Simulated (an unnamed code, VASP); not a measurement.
# PtSe2 in two plane-wave programs, part 2 of 2

Wanted: the spread between two codes on one cell, functional and k mesh. Of the first pair: The structure shown is the start of the unnamed-code relaxation below; VASP solves that cell, so the two are compared at the walk's first step.

VASP 6.6.1 and the unnamed code.

So far. Step 4 (Comparison): The forces differ by 1.2 meV/Å r.m.s., which is 3.4 % of the r.m.s. force of 0.036 eV/Å (both taken over all components). Where the cell holds vacuum, a pressure given here is an average over it and none of the material. Step 5 (unnamed code: relaxation, PBE with D3(BJ)): This is the run of step 2 again, met here at its other cell.

### 6. VASP: single point, PBE with D3(BJ), relaxed atoms in a fixed cell, pair 2

Level of this step: PBE with D3(BJ); plane waves and PAW (Pt, Se) (VASP).

The same cell, functional, mesh and smearing now go to VASP, with its own data sets.

INCAR reads:

```
SYSTEM = PtSe2
PREC = Accurate
ENCUT = 400
EDIFF = 1E-06
NELM = 120
ISMEAR = -1
SIGMA = 0.02
LREAL = Auto
ALGO = Normal
GGA = PE
IVDW = 12
NBANDS = 184
LASPH = .TRUE.
LORBIT = 11
LWAVE = .FALSE.
LCHARG = .FALSE.
ISIF = 2
LDIPOL = .TRUE.
IDIPOL = 3
DIPOL = 0.5 0.5 0.5
LVHAR = .TRUE.
GGA_COMPAT = .FALSE.
EFERMI = MIDGAP
NELMDL = -8
KPAR = 2
```

POSCAR reads:

```
PtSe2
1.0
    9.8951099034      0.0000000000      0.0000000000
   -4.9475549517      8.5694165496      0.0000000000
    0.0000000000      0.0000000000     44.5000000000
Pt Se
14 28
Direct
    0.3806568222      0.4755950479      0.4372051387
    0.5244049523      0.9050617743      0.4372051387
    0.6666666668      0.3333333334      0.4365022877
    0.8083103979      0.7627422375      0.4365253824
    0.9544318398      0.1916896023      0.4365253824
    0.0949382260      0.6193431781      0.4372051387
    0.2372577627      0.0455681604      0.4365253824
    0.8089283813      0.0473234888      0.5627948613
    0.0960755709      0.4749770645      0.5634746176
    0.3789014938      0.9039244293      0.5634746176
    0.6666666668      0.3333333334      0.5634977123
    0.9526765115      0.7616048926      0.5627948613
    0.2383951077      0.1910716189      0.5627948613
    0.5250229357      0.6210985064      0.5634746176
    0.5711762350      0.7141598696      0.4664720797
    0.7189287300      0.1456607158      0.4655210768
    0.8543392845      0.5732680142      0.4655210768
    0.0000000001      0.0000000001      0.4660651699
    0.1429836348      0.4288237652      0.4664720797
    0.2858401306      0.8570163654      0.4664720797
    0.4267319860      0.2810712703      0.4655210768
    0.6175530010      0.5239658453      0.4073594176
    0.7618999005      0.9545603029      0.4071714139
    0.9064128445      0.3824469993      0.4073594176
    0.0454396973      0.8073395975      0.4071714139
    0.1926604027      0.2381000997      0.4071714139
    0.3333333335      0.6666666667      0.4081811188
    0.4760341550      0.0935871557      0.4073594176
    0.5714334331      0.8593270693      0.5928285861
    0.8572991787      0.2842196676      0.5926405824
    0.1406729309      0.7121063639      0.5928285861
    0.4269204891      0.1427008216      0.5926405824
    0.7157803327      0.5730795111      0.5926405824
    0.0000000001      0.0000000001      0.5918188812
    0.2878936363      0.4285665671      0.5928285861
    0.6144046037      0.0933986526      0.5344789232
    0.9066013476      0.5210059511      0.5344789232
    0.1903496988      0.9525067972      0.5335279203
    0.4789940492      0.3855953966      0.5344789232
    0.7621570986      0.8096503014      0.5335279203
    0.0474932030      0.2378429016      0.5335279203
    0.3333333335      0.6666666667      0.5339348301
```

KPOINTS reads:

```
Automatic mesh
0
Gamma
3 3 1
0 0 0
```

PAW data sets: Pt and Se (PBE family, release 64).

The run is started by

```sh
$ mpirun -np 8 vasp_std
```

The program printed:

```text
[banner, memory and clock lines left out]
running    8 mpi-ranks, on    1 nodes
[...]
[... a notice as in an earlier step ...]

 LDA part: xc-table for (Slater+PW92), standard interpolation
 POSCAR, INCAR and KPOINTS ok, starting setup
[...]
entering main loop
       N       E                     dE             d eps       ncg     rms          rms(c)
DAV:   1     0.245851439532E+04    0.24585E+04   -0.88388E+04  1128   0.100E+03
DAV:   2     0.208944836518E+03   -0.22496E+04   -0.21451E+04  1696   0.212E+02
DAV:   3    -0.195504606536E+03   -0.40445E+03   -0.39795E+03  1288   0.963E+01
DAV:   4    -0.210820546630E+03   -0.15316E+02   -0.14886E+02  1400   0.198E+01
[...]
DAV:  29    -0.199656236450E+03   -0.24608E-05    0.94485E-08   624   0.219E-04    0.232E-04
DAV:  30    -0.199656238546E+03   -0.20957E-05    0.78824E-08   624   0.238E-04    0.399E-04
DAV:  31    -0.199656239219E+03   -0.67328E-06    0.10642E-07   624   0.152E-04
   1 F= -.21455536E+03 E0= -.21455536E+03  d E =-.772519E-07
```

Parts of OUTCAR (step 6):

```text
 Edisp (eV)  -14.89912

  Total      -7.03752    -7.03752    -0.32463     0.00000    -0.00000     0.00000
  in kB      -2.98812    -2.98812    -0.13784     0.00000    -0.00000     0.00000
  external pressure =       -2.04 kB  Pullay stress =        0.00 kB

 POSITION                                       TOTAL-FORCE (eV/Angst)
 -----------------------------------------------------------------------------------
      1.41361      4.07557     19.45563        -0.000457     -0.004553      0.002818
      0.71120      7.75585     19.45563         0.004172      0.001881      0.002818
      4.94755      2.85647     19.42435         0.000000      0.000000     -0.000976
      4.22461      6.53626     19.42538        -0.003618      0.004520     -0.004042
      8.49581      1.64267     19.42538         0.005724      0.000873     -0.004042
     -2.12481      5.30741     19.45563        -0.003714      0.002672      0.002818
      2.12224      0.39049     19.42538        -0.002106     -0.005393     -0.004042
      7.77030      0.40553     25.04437        -0.003714     -0.002672     -0.002818
     -1.39930      4.07028     25.07462         0.005724     -0.000873      0.004042
     -0.72294      7.74610     25.07462        -0.003618     -0.004520      0.004042
      4.94755      2.85647     25.07565         0.000000      0.000000      0.000976
      5.65876      6.52651     25.04437         0.004172     -0.001881     -0.002818
      1.41361      1.63737     25.04437        -0.000457      0.004553     -0.002818
      2.12224      5.32245     25.07462        -0.002106      0.005393      0.004042
[...]
-----------------------------------------------------------------------------------
    total drift:                               -0.000011     -0.000011      0.000162

  FREE ENERGIE OF THE ION-ELECTRON SYSTEM (eV)
  ---------------------------------------------------
  free  energy   TOTEN  =      -214.5553636714 eV

  energy  without entropy=     -214.5553635941  energy(sigma->0) =     -214.55536363

[... 2 parts as in an earlier step ...]

[... 1 further part left out ...]
[key lines of the parts left out:]
E-fermi :  -2.2551
```

### 7. Differences

What differs besides the data sets and the points named for the pairs above, as far as they apply: the data sets hold 700 valence electrons in the unnamed code (on its PAW soft_1 files) and 308 in VASP. Total energies have different zeros and are not compared.

Compared:

```
              quantity  unnamed  VASP  difference
gap on the k mesh (eV)   0.648  0.641      +0.007
```

The largest component of a force difference here is 4 meV/Å. A gap on the mesh is an upper bound, since the band edges may lie between its points; neither run holds spin-orbit coupling, which can move the band edges of a compound of Pt. Where the cell holds vacuum, a pressure given here is an average over it and none of the material.

### 8. Results

```yaml
r_m_s_force_difference_single_point_pbe_with_d3_bj_start_cell_pair_1: 1.2 meV/Å
difference_in_gap_on_the_k_mesh_single_point_pbe_with_d3_bj_relaxed_atoms_in_a_fixed_cell_pair_2: 0.0071 eV
```

What this shows: The r.m.s. force difference is 1.2 meV/Å (single point, PBE with D3(BJ), start cell, pair 1), within the 12 meV/Å picked in this series as the mark of a large difference. The data sets hold unlike numbers of valence electrons (700 in the unnamed code and 308 in VASP), so part of the differences may come from the potentials. How closely two codes agree says nothing of how well the functional describes the real material.

[Lines on the potential files, build, host, timing and source positions are cut from VASP's logs without a mark.]

[Logs are printed without paths, hosts, clocks, repeated set-up lines and the standing remarks that a program may print on its own settings, such as how far it seeks lower states.]

[Hosts, paths, dates, database ids (printed as entryN), source tags and the programs' standing remarks are cut or masked in the printed files.]

[VASP runs that did not converge can be left out without a line of their own.]
